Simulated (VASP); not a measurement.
```xyz
2
Lattice="0.0000 2.0819 2.0498 2.0675 0.0000 2.0498 2.0675 2.0819 0.0000" Properties=species:S:1:pos:R:3 pbc="T T T"
Li     0.0000     0.0000     0.0000
H      2.1188     2.0819     2.0498
```

These are PBE GGA, VASP's PBE PAW potentials (set 64) (plane waves; VASP) values and carry that method's errors. Numerical set-up: 520 eV cut-off, 10×10×10 Γ-centred mesh, Gaussian smearing of 0.050 eV, potentials Li_sv H.

Task: Give the stress tensor in GPa (positive for a compressed cell).

Result: 
```
-2.96   0.00   0.00
 0.00  -3.45   0.00
 0.00   0.00  -2.70
```
The pressure is its mean diagonal, -3.04 GPa.

The compound is LiH in the rock salt structure. The cell was not relaxed at this level, atoms are displaced from their ideal sites.
